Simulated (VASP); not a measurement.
Computed with SCAN meta-GGA, VASP's PBE PAW potentials (set 64) (plane waves; VASP).

The input files of a VASP run:

**KPOINTS**
```
Automatic mesh
0
gamma
5 5 3
0 0 0
```

INCAR:
```
SYSTEM = PbI2
PREC = Accurate
ENCUT = 400
EDIFF = 1E-6
NELM = 100
ALGO = Normal
LREAL = .FALSE.
LASPH = .TRUE.
ISMEAR = 0
SIGMA = 0.05
METAGGA = SCAN
LMIXTAU = .TRUE.
LMAXMIX = 4
LWAVE = .FALSE.
LCHARG = .FALSE.
IBRION = 2
ISIF = 3
NSW = 60
EDIFFG = -0.02
```

**POSCAR**
```
PbI2
1
    4.5988473314    -0.0000000000     0.0000000000
   -2.2994236657     3.9827189111    -0.0000000000
    0.0000000000    -0.0000000000     7.1315544671
Pb I
1 2
Direct
  0.0000000000   0.0000000000   0.0000000000
  0.3333330000   0.6666670000   0.2619099593
  0.6666670000   0.3333330000   0.7380900407
```

POTCAR, in this order: Pb_d I (PBE.64 set). Program: vasp_std.

### Question
What will the output report for the number of irreducible k-points (NKPTS), number of bands (NBANDS), largest plane-wave count, number of space-group operations, FFT grid (NGX, NGY, NGZ)?

### Answer

```
Quantity                                       Value
--------------------------------------  ------------
number of irreducible k-points (NKPTS)            12
number of bands (NBANDS)                          18
largest plane-wave count                        2386
number of space-group operations                  12
FFT grid (NGX, NGY, NGZ)                30 × 30 × 48
```

The structure comes from a measured PbI2 entry (P-3m1) of the Crystallography Open Database, whose conditions weren't checked. It was relaxed first. The start is the result of an earlier pass.
